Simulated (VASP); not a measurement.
Method: PBEsol GGA, VASP's PBE PAW potentials (set 64) (plane waves; VASP).

Gaps are without spin-orbit coupling.

volume per atom: 25.08 Å³/atom
band gap (over mesh and band path): 0.73 eV
smallest direct gap (over mesh and band path): 0.73 eV

Q: Which relaxed crystal gives these values?
(A) Cs2O, R-3m (166)
(B) ZnCdSe2, P-4m2 (115)
(C) ZnGeP2, I-42d (122)
(D) SiC, P6_3mc (186)

A: B, ZnCdSe2, P-4m2 (115)
